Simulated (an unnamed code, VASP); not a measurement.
**Cross-check of Ba2Be between VASP and the unnamed code**

One calculation is typed for both programs; each brings its own data sets and cutoff. How far apart do they land? The cell is generated by rule, not measured, and may not be a known phase. The cell is taken from a series of VASP runs on this material, whose earlier steps may have relaxed, scaled or displaced it; both programs get it as it stands.

Method: plane waves, with VASP 6.6.1 beside it; single point at PBE and band structure at revPBE with D3(BJ), in the unnamed code.

## Step 1: Starting point

Symmetry: P4/mmm, No. 123, tetragonal system. The conventional cell has a = 5.667 Å, b = 5.667 Å, c = 5.984 Å, α = 90.00°, β = 90.00°, γ = 90.00°. Nearest to Ba lie 4 Ba at 4.01 Å. Nearest to Ba lie 2 Be at 2.99 Å and 4 Ba at 4.01 Å. Nearest to Be lie 2 Ba at 2.99 Å. Farther neighbours are not listed.

## Step 2: unnamed code: single point, PBE

The unnamed code runs on its default PAW (the set named soft_2) files.

With cell and atoms fixed, the geometry can't cause a difference; cores, projectors, grids and the points listed under the comparison can.

Input file input.yaml:

```yaml
crystal:
  lattice:
    - [5.6667817706, 0.0, 0.0]
    - [0.0, 5.6667817706, 0.0]
    - [0.0, 0.0, 5.9842190614]
  atoms:
    - { symbol: Ba, position: [0.5, 0.5, 0.0] }
    - { symbol: Ba, position: [0.0, 0.0, 0.0] }
    - { symbol: Be, position: [0.0, 0.0, 0.5] }
hamiltonian:
  xc: pbe
  pseudopotentials: { kind: paw }
kpoints:
  mp_grid: { grid: [4, 4, 4] }
scf:
  occupations: { method: fermi_dirac, width: 0.05 }
  n_extra_bands: 4
output:
  forces: true
  stress: true
  eigenvalues: true
```

Run with:

```console
$ dft run input.yaml --threads 2 --pin off --max-ram 4608MiB --backend cpu --events-out ev --progress --plain --runs-dir out
```

Numbers of over 12 decimals in the logs are rounded to 6 here.

Log:

```text
scf.n_extra_bands = 4 over 11 filled bands (N_el = 22.0): the run solves 15 bands
Engine: dft, x86_64-unknown-linux-gnu
Pseudopotentials: kind: paw
Pseudopotential: Ba, paw, valence charge 10, recommended cutoff 420 eV (normal), Ba.paw
Pseudopotential: Be, paw, valence charge 2, recommended cutoff 420 eV (normal), Be.paw
Functional definition: PBE
  parameter kappa = 0.804
  parameter beta = 0.066725
  exchange = pbe_x(kappa = kappa, mu = beta*pi^2/3)
  correlation = pbe_c(beta = beta)
Crystal: 3 atoms, lattice volume = 192.168 Å³
Basis set: ecut = 420 eV, 3767 PW (Γ), exchange–correlation on 80×80×80 points (8 copies of the dense FFT grid, shifted against one another)
Bands: 15, of which v1, the nominal top of the filled ones, is band 11 counted from 1 (10 counted from 0)
Symmetry: 16 space group operations
Space group: P4/mmm (ITA 123), of the structure as read, at distance tolerance 5.8e-5 Å
k-points: 18 of 64
Non-local potential: Ba, projectors of the file, l = 0: 3, l = 1: 2, l = 2: 2, l = 3: 2
Non-local potential: Be, projectors of the file, l = 0: 2, l = 1: 2, l = 2: 1
PAW form: soft (Blöchl's): semilocal exchange-correlation on the pseudo side does not see the compensation charge
PAW one-centre angular grid: Ba, 194 points (default); XC on 64 Gauss nodes
PAW one-centre angular grid: Be, 110 points (default); XC on 64 Gauss nodes
Initial density: superposition of atomic densities (neutral atoms: chi_scale 0, normalization atom), corrected by the library's trained network
Initial wavefunctions: pseudopotential atomic-orbital guess
Functional: x = pbe(κ = 0.804, μ = 0.219515), c = pbe(β = 0.066725)
SCF iter   1: F=—  HF=-11987.900110 eV  |F-HF|=—  |Δ(HF+E_count)|=         —  Δρ=3.67e-3  dr2=1.39e-1  ethr=1.77e-3  ⟨swp⟩=8.3  Hψ=1839  notcnv=0
preconditioner: auto → Kerker (q_TF=auto, 1.901 Å⁻¹)  [metal: Δε(μ)=0.008 eV  Ē_g=1.855 eV  σ=0.050 eV  W_gap=0.04  n_scr=26 (ndim 8)  ℏωp=6.6 eV  f_vac=0.000  D(μ)=5.42/eV (n_scr^D=32)]
SCF iter   2: F=—  HF=-11987.883581 eV  |F-HF|=—  |Δ(HF+E_count)|=   1.65e-2  Δρ=1.79e-3  dr2=2.76e-2  ethr=6.30e-4  ⟨swp⟩=1.8  Hψ=432  notcnv=0
SCF iter   3: F=—  HF=-11987.881652 eV  |F-HF|=—  |Δ(HF+E_count)|=   1.93e-3  Δρ=6.20e-4  dr2=1.88e-3  ethr=1.25e-4  ⟨swp⟩=2.4  Hψ=382  notcnv=0
SCF iter   4: F=—  HF=-11987.881736 eV  |F-HF|=—  |Δ(HF+E_count)|=   8.41e-5  Δρ=1.75e-4  dr2=1.87e-4  ethr=8.53e-6  ⟨swp⟩=2.4  Hψ=384  notcnv=0
SCF iter   5: F=—  HF=-11987.881770 eV  |F-HF|=—  |Δ(HF+E_count)|=   3.49e-5  Δρ=6.89e-5  dr2=2.06e-5  ethr=8.51e-7  ⟨swp⟩=2.1  Hψ=335  notcnv=0
SCF iter   6: F=—  HF=-11987.881817 eV  |F-HF|=—  |Δ(HF+E_count)|=   4.61e-5  Δρ=1.65e-5  dr2=1.04e-6  ethr=9.36e-8  ⟨swp⟩=2.0  Hψ=332  notcnv=0
SCF iter   7: F=—  HF=-11987.881818 eV  |F-HF|=—  |Δ(HF+E_count)|=   1.39e-6  Δρ=5.02e-6  dr2=1.07e-7  ethr=4.55e-10  ⟨swp⟩=7.4  Hψ=1454  notcnv=0
SCF iter   8: F=-11987.881818 eV  HF=-11987.881818 eV  |F-HF|=1.01e-8  |Δ(HF+E_count)|=   1.38e-7  Δρ=1.43e-6  dr2=1.20e-8  ethr=4.55e-10  ⟨swp⟩=4.4  Hψ=873  notcnv=0
SCF 1 converged in 8 iterations: F = -11987.881818 eV  dr2 = 1.20e-8
  greatest PAW one-centre occupation: 0.957 electrons in one spin orbital (limit 2), on the Ba atom at site 0 (counted from 0), in its partial waves of l = 0
SCF converged after 8 iterations
Free energy (F): -11987.881818 eV
Harris-Foulkes:  -11987.881818 eV  (|F-HF|=1.01e-8)
Internal energy: -11987.839066 eV  (E = F + TS)
E sigma→0 (E₀):  -11987.860442 eV
Entropy (-TS):   -0.042752 eV (-14.251 meV/atom)
Fermi energy:    3.238949 eV
--- Per-component energies (eV) ---
  E_band       = -224.876010
  E_kinetic    = 345.392333
  E_local      = -1045.128329  (includes V_loc(G=0)·N_el)
  E_nonlocal   = 120.645145
  E_hartree    = 354.666623
  E_xc         = -348.259807
  E_vxc        = -282.067763  (∫ρ·V_xc dr)
  E_paw        = -10511.310094  (= ΣΔE_a)
  E_vpaw       = -73.050536  (= ΣTr[D̂ρ^β])
  E_aug_tail   = -0.000004  (compensation charges beyond the density's cutoff)
  E_ewald      = -903.844934
  E_smearing   = -0.042752  (= −TS)
  E_closure    = 0.000000  (closes the sum)
  Σ components = -11987.881818   (vs F -11987.881818, Δ=0.00e0)
--- Forces (eV/Å), atoms counted from 1 ---
  atom   1  Ba     0.00000000     0.00000000     0.00000000
  atom   2  Ba    -0.00000000    -0.00000000     0.00000000
  atom   3  Be    -0.00000000     0.00000000     0.00000000
  max |Σ_I F_I| component: 2.44e-29 eV/Å
--- Stress (GPa, compression-positive) ---
       -0.505324       0.000000       0.000000
        0.000000      -0.505324       0.000000
        0.000000       0.000000      -0.626098
  P = ⅓ Tr σ = -0.5456 GPa (-5.456 kbar)
--- Band table (eV; the first three rows and the last of 18) ---
  k-point 0: bands = [... 7 lower, -10.6490, 0.0025, 2.1251, 2.5531, 3.4545, 4.3840, 4.5868, 4.5868]
  k-point 1: bands = [... 7 lower, -10.6483, 0.3791, 2.0696, 2.5995, 3.4708, 3.7752, 3.7752, 3.8796]
  k-point 2: bands = [... 7 lower, -10.6477, 1.1658, 1.5820, 2.6488, 3.1776, 3.4585, 3.4585, 3.4874]
  k-point 17: bands = [... 7 lower, -10.6212, 1.7012, 2.5663, 2.5663, 2.8561, 3.4128, 3.6171, 5.0680]
```

The job ended after 1.3 s (2 threads of AMD EPYC 9R14 (Zen 4), shared host; peak memory 0.47 GiB; 2.5 s of CPU time).

The column dr2 measures how far the density is from self-consistency, as an energy; F and HF (Harris–Foulkes) agree once it is small.

The run ends at a pressure of -0.55 GPa.

## Step 3: VASP: single point, PBE

The same cell, functional, mesh and smearing now go to VASP, with its own data sets and cutoff.

Lines of VASP's logs that name or quote its potential files are left out.

Input file INCAR:

```
SYSTEM = Ba2Be
PREC = Accurate
ENCUT = 400
EDIFF = 1E-06
NELM = 100
ISMEAR = -1
SIGMA = 0.05
LREAL = .FALSE.
ALGO = Normal
GGA = PE
NBANDS = 17
LORBIT = 11
LWAVE = .FALSE.
LCHARG = .TRUE.
ISIF = 2
LELF = .TRUE.
LVHAR = .TRUE.
```

Input file POSCAR:

```
Ba2Be
1.0
    5.6667817706      0.0000000000      0.0000000000
    0.0000000000      5.6667817706      0.0000000000
    0.0000000000      0.0000000000      5.9842190614
Ba Be
2 1
Direct
    0.5000000000      0.5000000000      0.0000000000
    0.0000000000      0.0000000000      0.0000000000
    0.0000000000      0.0000000000      0.5000000000
```

Input file KPOINTS:

```
Automatic mesh
0
Gamma
4 4 4
0 0 0
```

Potentials, in the order of the species: Ba_sv and Be (PBE family, release 64).

Run with:

```console
$ mpirun -np 1 vasp_std
```

Log:

```text
[banner, memory and clock lines left out]
running    1 mpi-ranks, on    1 nodes
 distrk:  each k-point on    1 cores,    1 groups
 distr:  one band on    1 cores,    1 groups

 POSCAR found type information on POSCAR BaBe
 POSCAR found :  2 types and       3 ions
 LDA part: xc-table for (Slater+PW92), standard interpolation
 POSCAR, INCAR and KPOINTS ok, starting setup
 FFT: planning ... GRIDC
 FFT: planning ... GRID_SOFT
 FFT: planning ... GRID
 WAVECAR not read
 entering main loop
       N       E                     dE             d eps       ncg     rms          rms(c)
DAV:   1     0.146747378440E+03    0.14675E+03   -0.73772E+03   612   0.830E+02
DAV:   2     0.718465508895E+01   -0.13956E+03   -0.13704E+03   938   0.178E+02
DAV:   3    -0.356079706236E+01   -0.10745E+02   -0.10672E+02   849   0.551E+01
DAV:   4    -0.388760469995E+01   -0.32681E+00   -0.32604E+00   968   0.816E+00
DAV:   5    -0.389084740275E+01   -0.32427E-02   -0.32419E-02   868   0.878E-01    0.346E+00
DAV:   6    -0.364065066580E+01    0.25020E+00   -0.70473E-01   797   0.297E+00    0.194E+00
DAV:   7    -0.360598322602E+01    0.34667E-01   -0.18877E-01   875   0.171E+00    0.716E-01
DAV:   8    -0.360718165771E+01   -0.11984E-02   -0.24503E-02   789   0.658E-01    0.220E-01
DAV:   9    -0.360864050139E+01   -0.14588E-02   -0.88516E-03   885   0.371E-01    0.133E-01
DAV:  10    -0.360895375610E+01   -0.31325E-03   -0.50586E-03   796   0.221E-01    0.559E-02
DAV:  11    -0.360884227447E+01    0.11148E-03   -0.41714E-04   837   0.820E-02    0.239E-02
DAV:  12    -0.360882334515E+01    0.18929E-04   -0.21981E-04   824   0.526E-02    0.525E-03
DAV:  13    -0.360882533698E+01   -0.19918E-05   -0.75448E-06   847   0.128E-02    0.287E-03
DAV:  14    -0.360882626833E+01   -0.93135E-06   -0.12806E-06   545   0.541E-03
   1 F= -.36088263E+01 E0= -.35874650E+01  d E =-.427225E-01
```

Parts of OUTCAR (step 3):

```text
ion  position               nearest neighbor table
   1  0.500  0.500  0.000-   2 4.01   2 4.01   2 4.01   2 4.01
   2  0.000  0.000  0.000-   3 2.99   3 2.99   1 4.01   1 4.01   1 4.01   1 4.01
   3  0.000  0.000  0.500-   2 2.99   2 2.99

  LATTYP: Found a simple tetragonal cell.
 ALAT       =     5.6667817706
 C/A-ratio  =     1.0560172076

 Subroutine GETGRP returns: Found 16 space group operations
 (whereof 16 operations were pure point group operations)

The static configuration has the point symmetry D_4h.

 Found     18 irreducible k-points:

   k-points           NKPTS =     18   k-points in BZ     NKDIM =     18   number of bands    NBANDS=     17

   dimension x,y,z NGX =    40 NGY =   40 NGZ =   40
   dimension x,y,z NGXF=    80 NGYF=   80 NGZF=   80

   ENCUT  =  400.0 eV  29.40 Ry    5.42 a.u.   9.24  9.24  9.76*2*pi/ulx,y,z

   NELECT =      22.0000    total number of electrons

 k-points in reciprocal lattice and weights: Automatic mesh
   0.00000000  0.00000000  0.00000000       0.016
   0.25000000  0.00000000  0.00000000       0.062
   0.50000000  0.00000000  0.00000000       0.031
   0.25000000  0.25000000  0.00000000       0.062
   0.50000000  0.25000000  0.00000000       0.062
   0.50000000  0.50000000  0.00000000       0.016
   0.00000000  0.00000000  0.25000000       0.031
   0.25000000  0.00000000  0.25000000       0.125
   0.50000000  0.00000000  0.25000000       0.062
[...]
0.50000000  0.25000000  0.50000000       0.062
   0.50000000  0.50000000  0.50000000       0.016

 average (electrostatic) potential at core
       1 -41.4880       2 -40.4490       3 -40.5971

 E-fermi :   0.4510

 k-point     1 :       0.0000    0.0000    0.0000
  band No.  band energies     occupation
    ...
      7     -13.4580      2.00000
      8     -13.4559      2.00000
      9      -2.7929      2.00000
     10      -0.6701      2.00000
     11      -0.2417      2.00000
     12       0.6553      0.03307
     13       1.5891      0.00000
     14       1.7911      0.00000
     15       1.7911      0.00000
     16       2.0139      0.00000
    ...

 k-point     2 :       0.2500    0.0000    0.0000
  band No.  band energies     occupation
    ...
      7     -13.5011      2.00000
      8     -13.4581      2.00000
      9      -2.6078      2.00000
     10      -0.4351      2.00000
     11       0.0998      1.99822
     12       1.0152      0.00003
     13       1.1206      0.00000
     14       1.6438      0.00000
     15       2.0090      0.00000
     16       2.0570      0.00000
    ...

 k-point     3 :       0.5000    0.0000    0.0000
  band No.  band energies     occupation
    ...
      6     -13.5682      2.00000
      7     -13.5475      2.00000
      8     -13.4604      2.00000
      9      -2.3935      2.00000
     10      -0.4120      2.00000
     11       0.7141      0.01031
     12       1.3902      0.00000
     13       1.5322      0.00000
     14       1.6072      0.00000
     15       1.9354      0.00000
    ...

  Total       -0.5491379     -0.5491379     -0.6820960      0.0000000      0.0000000     -0.0000000
  in kB       -4.5783772     -4.5783772     -5.6869004      0.0000000      0.0000000     -0.0000000
  external PRESSURE =      -4.9478849 kB  Pullay stress =       0.0000000 kB

  energy-cutoff  :      400.00
  volume of cell :      192.17
      direct lattice vectors                 reciprocal lattice vectors
     5.666781771  0.000000000  0.000000000     0.176467004  0.000000000  0.000000000
     0.000000000  5.666781771  0.000000000     0.000000000  0.176467004  0.000000000
     0.000000000  0.000000000  5.984219061     0.000000000  0.000000000  0.167106182

 POSITION                                       TOTAL-FORCE (eV/Angst)
 -----------------------------------------------------------------------------------
      2.83339      2.83339      0.00000         0.000000      0.000000      0.000000
      0.00000      0.00000      0.00000         0.000000      0.000000      0.000000
      0.00000      0.00000      2.99211         0.000000      0.000000      0.000000
 -----------------------------------------------------------------------------------
    total drift:                                0.000000     -0.000000     -0.000000

  FREE ENERGIE OF THE ION-ELECTRON SYSTEM (eV)
  ---------------------------------------------------
  free  energy   TOTEN  =        -3.6088262683 eV

  energy  without entropy=       -3.5661037611  energy(sigma->0) =       -3.58746501

 total charge
# of ion       s       p       d       tot
------------------------------------------
    1        2.057   5.550   0.261   7.868
    2        2.052   5.532   0.413   7.996
    3        0.553   0.201   0.000   0.754
--------------------------------------------------
tot          4.662  11.283   0.673  16.618

[... 3 further parts left out ...]
```

The run ends at a pressure of -0.49 GPa.

## Step 4: Comparison

Known differences besides the potentials themselves: the cutoff is 420 eV in the unnamed code and 400 eV in VASP; VASP leaves aspherical gradient terms in its spheres out (LASPH is not set), the unnamed code keeps them. Total energies have different zeros and are not compared.

The two programs side by side:

```csv
quantity,unnamed code,VASP,difference
pressure (GPa),-0.55,-0.49,-0.05
```

## Step 5: unnamed code: band structure, revPBE with D3(BJ)

With cell and atoms fixed, the geometry can't cause a difference; cores, projectors, grids and the points listed under the comparison can. The cell compared in this pair holds 153.73 Å³, against 192.17 Å³ for the pair before.

The cell is taken from a series of VASP runs on this material, whose earlier steps may have relaxed, scaled or displaced it; both programs get it as it stands.

Input file input.yaml:

```yaml
crystal:
  lattice:
    - [5.2605741978, 0.0, 0.0]
    - [0.0, 5.2605741978, 0.0]
    - [0.0, 0.0, 5.5552568747]
  atoms:
    - { symbol: Ba, position: [0.5, 0.5, 0.0], spin: 0.501, spin_axis: [0.289, 0.289, 0.289] }
    - { symbol: Ba, position: [0.0, 0.0, 0.0], spin: 0.501, spin_axis: [-0.289, -0.289, -0.289] }
    - { symbol: Be, position: [0.0, 0.0, 0.5] }
hamiltonian:
  xc: revpbe
  pseudopotentials: { kind: paw }
  dispersion: d3bj
magnetization:
  noncollinear: true
  spin_orbit: false
kpoints:
  mp_grid: { grid: [4, 4, 4] }
  band_path:
    path:
      - [0.0, 0.0, 0.0]
      - [0.0, 0.13333, 0.0]
      - [0.0, 0.3, 0.0]
      - [0.0, 0.46667, 0.0]
      - [0.1, 0.5, 0.0]
      - [0.26667, 0.5, 0.0]
      - [0.43333, 0.5, 0.0]
      - [0.43333, 0.43333, 0.0]
      - [0.26667, 0.26667, 0.0]
      - [0.1, 0.1, 0.0]
      - [0.0, 0.0, 0.03333]
      - [0.0, 0.0, 0.2]
      - [0.0, 0.0, 0.36667]
      - [0.0, 0.0, 0.5]
      - [0.0, 0.16667, 0.5]
      - [0.0, 0.3, 0.5]
      - [0.0, 0.46667, 0.5]
      - [0.1, 0.5, 0.5]
      - [0.26667, 0.5, 0.5]
      - [0.43333, 0.5, 0.5]
      - [0.43333, 0.43333, 0.5]
      - [0.26667, 0.26667, 0.5]
      - [0.1, 0.1, 0.5]
      - [0.0, 0.5, 0.03333]
      - [0.0, 0.5, 0.2]
      - [0.0, 0.5, 0.36667]
      - [0.5, 0.5, 0.0]
      - [0.5, 0.5, 0.16667]
      - [0.5, 0.5, 0.33333]
      - [0.5, 0.5, 0.5]
    npoints: 1
scf:
  occupations: { method: gaussian, width: 0.05 }
  n_extra_bands: 14
output:
  forces: true
  stress: true
  eigenvalues: true
  write_density: true
  write_potential: true
  elf: true
  volumetric_format: npy
```

Run with:

```console
$ dft run input.yaml --threads 2 --pin off --max-ram 4608MiB --backend cpu --events-out ev --progress --plain --runs-dir out
```

Log:

```text
[...]
this run first makes a single point of its starting geometry on two collinear spin channels, or without spin where it has no moments, for its own SCFs to start from. `scf.lower_state_search: off` leaves that single point out
Crystal: 3 atoms, lattice volume = 153.734 Å³
[...]
k-point 1: bands = [... 7 lower, -10.1954, -9.9512, -9.9512, -9.1083, -9.1083, -8.9234, -8.9234, -8.9234, ... 21 higher]
  k-point 2: bands = [... 7 lower, -10.1941, -9.9624, -9.9623, -9.1183, -9.1182, -8.9218, -8.9218, -8.9218, ... 21 higher]
  k-point 17: bands = [... 7 lower, -10.3345, -9.9302, -9.9301, -9.1348, -9.1347, -8.8434, -8.8434, -8.8434, ... 21 higher]
[key lines of the parts left out:]
SCF converged after 2 iterations
Magnetization: |M| = 0.0002 μB,  M = (-0.0001, -0.0001, -0.0001) μB
Free energy (F): -12003.207292 eV
Fermi energy:    4.665557 eV
P = ⅓ Tr σ = 0.3564 GPa (3.564 kbar)
```

Run time: 11 s. Hardware: 2 threads; peak memory 0.67 GiB.

[end of part 1 of 2]

[Lines on the potential files, build, host, timing and source positions are cut from VASP's logs without a mark.]

[Logs are printed without paths, hosts, clocks, repeated set-up lines and the standing remarks that a program may print on its own settings, such as how far it seeks lower states.]

[Hosts, paths, dates, database ids (printed as entryN), source tags and the programs' standing remarks are cut or masked in the printed files.]
